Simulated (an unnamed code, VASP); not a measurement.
**Pb8N (Pb(100)-c(2x2)-N, bridge site): VASP beside the unnamed code**

Aim: how closely do two programs agree when they are given the same cell, functional and k mesh? The structure shown is the end of the VASP relaxation below.

Program: the unnamed code. Level of theory: plane waves, with VASP 6.6.1 beside it; single point at PBE and band structure at PBE. Results are calculated unless marked as measured.

## 1. Starting point

The cell holds 9 atoms: 8 Pb and 1 N. Its edges and angles: a = 4.950 Å, b = 4.950 Å, c = 25.779 Å, α = 90.0°, β = 90.0°, γ = 90.0°. Vacuum lies along c.

## 2. VASP: relaxation, PBE

This run makes the geometry at which the two programs are then compared.

Lines of VASP's logs that name or quote its potential files are left out.

File INCAR:

```
SYSTEM = Pb8N
PREC = Normal
ENCUT = 400
EDIFF = 1E-05
NELM = 120
ISMEAR = -1
SIGMA = 0.1
LREAL = .FALSE.
ALGO = Fast
GGA = PE
NBANDS = 36
ISPIN = 2
MAGMOM = 0.6 0.6 0.6 0.6 0.6 0.6 0.6 0.6 0.6
LORBIT = 11
LWAVE = .FALSE.
LCHARG = .FALSE.
KPAR = 4
IBRION = 2
NSW = 40
ISIF = 2
EDIFFG = -0.03
POTIM = 0.4
MAXMIX = 40
IDIPOL = 3
LDIPOL = .TRUE.
DIPOL = 0.5 0.5 0.496
```

File POSCAR:

```
Pb8N
1.0
    4.9500000000      0.0000000000      0.0000000000
    0.0000000000      4.9500000000      0.0000000000
    0.0000000000      0.0000000000     25.7794162949
Pb N
8 1
Direct
    0.0000000000      0.5000000000      0.3297204212
    0.5000000000      0.0000000000      0.3297204212
    0.0000000000      0.0000000000      0.4257272498
    0.5000000000      0.5000000000      0.4257272498
    0.0000000000      0.5000000000      0.5217340783
    0.5000000000      0.0000000000      0.5217340783
    0.0000000000      0.0000000000      0.6177409068
    0.5000000000      0.5000000000      0.6177409068
    0.2500000000      0.7500000000      0.6702795788
```

File KPOINTS:

```
Automatic mesh
0
Gamma
6 6 1
0 0 0
```

The projector-augmented-wave data sets are Pb and N (PBE family, release 64).

Run with:

```console
> mpirun -np 4 vasp_std
```

Numbers of over 12 decimals in the logs are rounded to 6 here.

What it wrote:

```text
[banner, memory and clock lines left out]
running    4 mpi-ranks, on    1 nodes
 distrk:  each k-point on    1 cores,    4 groups
 distr:  one band on    1 cores,    1 groups

 POSCAR found type information on POSCAR PbN
 POSCAR found :  2 types and       9 ions
 LDA part: xc-table for (Slater+PW92), standard interpolation
 POSCAR, INCAR and KPOINTS ok, starting setup
 FFT: planning ... GRIDC
 FFT: planning ... GRID_SOFT
 FFT: planning ... GRID
 WAVECAR not read
 entering main loop
       N       E                     dE             d eps       ncg     rms          rms(c)
DAV:   1     0.197829211613E+03    0.19783E+03   -0.88467E+03  1872   0.574E+02
DAV:   2    -0.247668251864E+00   -0.19808E+03   -0.18711E+03  2748   0.115E+02
DAV:   3    -0.351254222679E+02   -0.34878E+02   -0.33685E+02  2476   0.521E+01
DAV:   4    -0.367935937522E+02   -0.16682E+01   -0.16599E+01  2564   0.125E+01
DAV:   5    -0.368247672921E+02   -0.31174E-01   -0.31152E-01  2620   0.168E+00    0.202E+01
RMM:   6    -0.537534935103E+02   -0.16929E+02   -0.46138E+00  1882   0.524E+00    0.248E+01
RMM:   7    -0.395623069459E+02    0.14191E+02   -0.57801E+00  1872   0.672E+00    0.130E+01
RMM:   8    -0.318836520116E+02    0.76787E+01   -0.11194E+00  1872   0.303E+00    0.637E+00
RMM:   9    -0.312982138358E+02    0.58544E+00   -0.39693E-01  1890   0.174E+00    0.482E+00
RMM:  10    -0.314076690314E+02   -0.10946E+00   -0.11091E-01  1902   0.115E+00    0.230E+00
RMM:  11    -0.316061478090E+02   -0.19848E+00   -0.73415E-02  1879   0.943E-01    0.159E+00
RMM:  12    -0.317770402650E+02   -0.17089E+00   -0.41312E-02  1922   0.623E-01    0.135E+00
RMM:  13    -0.322265540121E+02   -0.44951E+00   -0.17937E-01  2024   0.106E+00    0.952E-01
RMM:  14    -0.324220910698E+02   -0.19554E+00   -0.52551E-02  1924   0.620E-01    0.866E-01
[...]
RMM:  30    -0.329952768462E+02   -0.18691E-03   -0.12755E-05  1383   0.977E-03    0.445E-03
RMM:  31    -0.329953385579E+02   -0.61712E-04   -0.69143E-06  1297   0.774E-03    0.333E-03
RMM:  32    -0.329953591701E+02   -0.20612E-04   -0.55472E-06  1251   0.673E-03    0.208E-03
RMM:  33    -0.329953792180E+02   -0.20048E-04   -0.32352E-06  1188   0.531E-03    0.110E-03
RMM:  34    -0.329953981423E+02   -0.18924E-04   -0.17993E-06  1096   0.415E-03    0.100E-03
RMM:  35    -0.329954105889E+02   -0.12447E-04   -0.11772E-06  1024   0.343E-03    0.474E-04
RMM:  36    -0.329954207359E+02   -0.10147E-04   -0.75987E-07   937   0.287E-03    0.394E-04
RMM:  37    -0.329954279562E+02   -0.72203E-05   -0.43283E-07   821   0.241E-03
   1 F= -.32995428E+02 E0= -.32910088E+02  d E =-.329954E+02  mag=     0.0004
[... from here on, the cycles between the ionic steps are left out ...]
  10 F= -.33155985E+02 E0= -.33071991E+02  d E =-.469270E-02  mag=    -0.0001
  11 F= -.33166303E+02 E0= -.33082702E+02  d E =-.150115E-01  mag=    -0.0013
  12 F= -.33171061E+02 E0= -.33087804E+02  d E =-.197695E-01  mag=     0.0002
  13 F= -.33171929E+02 E0= -.33088637E+02  d E =-.206368E-01  mag=    -0.0004
  14 F= -.33174757E+02 E0= -.33092024E+02  d E =-.282816E-02  mag=    -0.0017
  15 F= -.33180771E+02 E0= -.33099743E+02  d E =-.884232E-02  mag=     0.0004
  16 F= -.33180835E+02 E0= -.33103042E+02  d E =-.890657E-02  mag=     0.0047
 curvature:  -0.64 expect dE=-0.353E-03 dE for cont linesearch -0.168E-03
 ZBRENT: bracketing found
 ZBRENT: interpolating
 opt :  10.8261  next Energy=   -33.182801 (dE=-0.109E-01)
 bond charge predicted
       N       E                     dE             d eps       ncg     rms          rms(c)
DAV:   1    -0.331777111233E+02    0.31316E-02   -0.26946E+00  1892   0.650E+00    0.405E-01
RMM:   2    -0.331811141995E+02   -0.34031E-02   -0.53127E-02  1872   0.797E-01    0.222E-01
RMM:   3    -0.331824798590E+02   -0.13657E-02   -0.55793E-03  1888   0.284E-01    0.117E-01
RMM:   4    -0.331827375956E+02   -0.25774E-03   -0.11342E-03  1934   0.124E-01    0.658E-02
RMM:   5    -0.331827995822E+02   -0.61987E-04   -0.25420E-04  1988   0.577E-02    0.499E-02
RMM:   6    -0.331828025088E+02   -0.29266E-05   -0.39312E-05  1580   0.242E-02
  17 F= -.33182803E+02 E0= -.33103460E+02  d E =-.108737E-01  mag=     0.0013
 curvature:  -7.55 expect dE=-0.940E-03 dE for cont linesearch -0.348E-05
 trial: gam= 0.03934 g(F)=  0.124E-03 g(S)=  0.000E+00 ort = 0.361E-04 (trialstep = 0.340E+01)
 search vector abs. value=  0.132E-03
 reached required accuracy - stopping structural energy minimisation
```

OUTCAR, selected parts (step 2):

```text
ion  position               nearest neighbor table
   1  0.000  0.500  0.330-   2 3.50   2 3.50   2 3.50   2 3.50   3 3.50   4 3.50   4 3.50   3 3.50

  LATTYP: Found a simple tetragonal cell.
 ALAT       =     4.9500000000
 C/A-ratio  =     5.2079628879

 Subroutine GETGRP returns: Found  4 space group operations
 (whereof  2 operations were pure point group operations)

The static configuration has the point symmetry C_1h.
 The point group associated with its full space group is C_2v.

 Found     13 irreducible k-points:

   k-points           NKPTS =     13   k-points in BZ     NKDIM =     13   number of bands    NBANDS=     36

   dimension x,y,z NGX =    24 NGY =   24 NGZ =  126
   dimension x,y,z NGXF=    48 NGYF=   48 NGZF=  252

   ENCUT  =  400.0 eV  29.40 Ry    5.42 a.u.   8.07  8.07 42.04*2*pi/ulx,y,z

   NELECT =      37.0000    total number of electrons

 k-points in reciprocal lattice and weights: Automatic mesh
   0.00000000  0.00000000  0.00000000       0.028
   0.16666667  0.00000000  0.00000000       0.111
   0.33333333  0.00000000  0.00000000       0.111
   0.50000000  0.00000000  0.00000000       0.056
   0.16666667  0.16666667  0.00000000       0.056
  -0.16666667  0.16666667  0.00000000       0.056
   0.33333333  0.16666667  0.00000000       0.111
  -0.16666667  0.33333333  0.00000000       0.111
   0.50000000  0.16666667  0.00000000       0.111
   0.33333333  0.33333333  0.00000000       0.056
  -0.33333333  0.33333333  0.00000000       0.056
   0.50000000  0.33333333  0.00000000       0.111
   0.50000000  0.50000000  0.00000000       0.028

 dipolmoment           0.000000      0.000000      0.241778 electrons x Angstroem

 average (electrostatic) potential at core
       1 -48.6733       2 -48.6733       3 -48.5402       4 -48.5402       5 -48.5987
       6 -48.5987       7 -48.2872       8 -48.2872       9 -68.9709

 E-fermi :  -0.9023

 spin component 1
 k-point     1 :       0.0000    0.0000    0.0000
  band No.  band energies     occupation
    ...
     15      -2.0341      0.99999
     16      -1.9112      0.99996
     17      -1.7833      0.99985
     18      -1.2264      0.96234
     19      -1.0978      0.87594
     20      -0.1625      0.00061
     21       0.0805      0.00005
     22       0.1164      0.00004
     23       0.1703      0.00002
     24       1.0960      0.00000
    ...

 k-point     2 :       0.1667    0.0000    0.0000
  band No.  band energies     occupation
    ...
     15      -2.1544      1.00000
     16      -1.8576      0.99993
     17      -1.7063      0.99968
     18      -1.1916      0.94750
     19      -1.0818      0.85752
     20      -0.6352      0.06470
     21       0.1672      0.00002
     22       0.6219      0.00000
     23       0.7537      0.00000
     24       0.8693      0.00000
    ...

 k-point     3 :       0.3333    0.0000    0.0000
  band No.  band energies     occupation
    ...
     14      -2.1419      1.00000
     15      -1.9687      0.99998
     16      -1.8244      0.99990
     17      -1.3930      0.99266
     18      -1.2417      0.96752
     19      -0.8670      0.41264
     20      -0.4447      0.01019
     21      -0.3231      0.00304
     22      -0.2086      0.00097
     23       0.1847      0.00002
    ...

 k-point     4 :       0.5000    0.0000    0.0000
  band No.  band energies     occupation
    ...
     14      -1.9302      0.99997
     15      -1.8455      0.99992
     16      -1.7118      0.99969
     17      -1.6554      0.99946
     18      -1.5110      0.99773
     19      -0.8218      0.30899
     20      -0.7970      0.25851
     21      -0.4824      0.01479
     22       0.0051      0.00011
     23       0.0250      0.00009
    ...

 k-point     5 :       0.1667    0.1667    0.0000
  band No.  band energies     occupation
    ...
     13      -2.8089      1.00000
     14      -2.7435      1.00000
     15      -1.9025      0.99995
     16      -1.8602      0.99993
     17      -1.5235      0.99800
     18      -0.6971      0.11386
     19      -0.5726      0.03567
     20      -0.3565      0.00424
     21      -0.1460      0.00052
     22       0.1050      0.00004
    ...

 k-point     6 :      -0.1667    0.1667    0.0000
  band No.  band energies     occupation
    ...
     14      -2.7700      1.00000
     15      -2.2232      1.00000
     16      -1.9618      0.99997
     17      -1.4584      0.99617
     18      -1.2650      0.97408
     19      -0.5905      0.04236
     20      -0.3166      0.00285
     21      -0.1528      0.00056
     22      -0.0898      0.00030
     23       0.4002      0.00000
    ...

  Total       -1.1656282     -1.1656282     -0.3976904     -0.3078371     -0.0000000     -0.0000000
  in kB       -2.9565632     -2.9565632     -1.0087237     -0.7808148     -0.0000000     -0.0000000
  external PRESSURE =      -2.3072834 kB  Pullay stress =       0.0000000 kB

  energy-cutoff  :      400.00
  volume of cell :      631.66
      direct lattice vectors                 reciprocal lattice vectors
     4.950000000  0.000000000  0.000000000     0.202020202  0.000000000  0.000000000
     0.000000000  4.950000000  0.000000000     0.000000000  0.202020202  0.000000000
     0.000000000  0.000000000 25.779416295     0.000000000  0.000000000  0.038790638

 POSITION                                       TOTAL-FORCE (eV/Angst)
 -----------------------------------------------------------------------------------
      0.03222      2.50722      8.34834        -0.009560     -0.009560      0.017607
      2.44278      4.91778      8.34834         0.009560      0.009560      0.017607
      0.00576      4.94424     10.83776         0.005253     -0.005253     -0.015321
      2.46924      2.48076     10.83776        -0.005253      0.005253     -0.015321
      0.03542      2.51042     13.40854        -0.010697     -0.010697     -0.017580
      2.43958      4.91458     13.40854         0.010697      0.010697     -0.017580
      4.94091      0.00909     16.18908         0.003779     -0.003779      0.004207
      2.48409      2.46591     16.18908        -0.003779      0.003779      0.004207
      1.23750      3.71250     17.41199         0.000000     -0.000000      0.022173
 -----------------------------------------------------------------------------------
    total drift:                                0.000000      0.000000      0.003112

  FREE ENERGIE OF THE ION-ELECTRON SYSTEM (eV)
  ---------------------------------------------------
  free  energy   TOTEN  =       -33.1828025088 eV

  energy  without entropy=      -33.0241179155  energy(sigma->0) =      -33.10346021

 reached required accuracy - stopping structural energy minimisation

 vacuum level on the upper side and lower side of the slab         4.360         2.569

 total charge
# of ion       s       p       d       tot
------------------------------------------
    1        1.725   1.250   0.046   3.021
    2        1.725   1.250   0.046   3.021
    3        1.749   1.299   0.069   3.118
    4        1.749   1.299   0.069   3.118
    5        1.728   1.274   0.058   3.059
    6        1.728   1.274   0.058   3.059
    7        1.717   1.368   0.138   3.223
    8        1.717   1.368   0.138   3.223
    9        1.332   2.139   0.000   3.471
--------------------------------------------------
tot         15.172  12.521   0.621  28.314

 magnetization (x)
# of ion       s       p       d       tot
------------------------------------------
    1        0.000   0.000   0.000   0.000
    2        0.000   0.000   0.000   0.000
    3        0.000  -0.000   0.000   0.000
    4        0.000  -0.000   0.000   0.000
    5       -0.000   0.000   0.000   0.000
    6       -0.000   0.000   0.000   0.000
    7        0.000  -0.000  -0.000  -0.000
    8        0.000  -0.000  -0.000  -0.000
    9       -0.000  -0.000   0.000  -0.000
--------------------------------------------------
tot          0.000   0.000   0.000   0.000

[... 6 further parts left out ...]
```

CONTCAR:

```
Pb8N
   1.00000000000000
     4.9500000000000002    0.0000000000000000    0.0000000000000000
     0.0000000000000000    4.9500000000000002    0.0000000000000000
     0.0000000000000000    0.0000000000000000   25.7794162948999990
  Pb              N
     8     1
Direct
     0.0065081617779777    0.5065081617779776    0.3238373530274138
     0.4934918382220222    0.9934918382220224    0.3238373530274138
     0.0011645819043548    0.9988354180956449    0.4204034368222671
     0.4988354180956452    0.5011645819043550    0.4204034368222671
     0.0071565349333312    0.5071565349333310    0.5201258771853229
     0.4928434650666688    0.9928434650666690    0.5201258771853229
     0.9981642175326505    0.0018357824673494    0.6279846000771068
     0.5018357824673495    0.4981642175326506    0.6279846000771068
     0.2500000000000000    0.7500000000000000    0.6754223567757780
```

The data set Pb keeps the semicore shell frozen, which is cheaper and a little less accurate. The run keeps the 4 symmetry operations of its start, so it cannot find a distortion of lower symmetry.

[end of part 1 of 3]

[Lines on the potential files, build, host, timing and source positions are cut from VASP's logs without a mark.]

[Logs are printed without paths, hosts, clocks, repeated set-up lines and the standing remarks that a program may print on its own settings, such as how far it seeks lower states.]

[Hosts, paths, dates, database ids (printed as entryN), source tags and the programs' standing remarks are cut or masked in the printed files.]
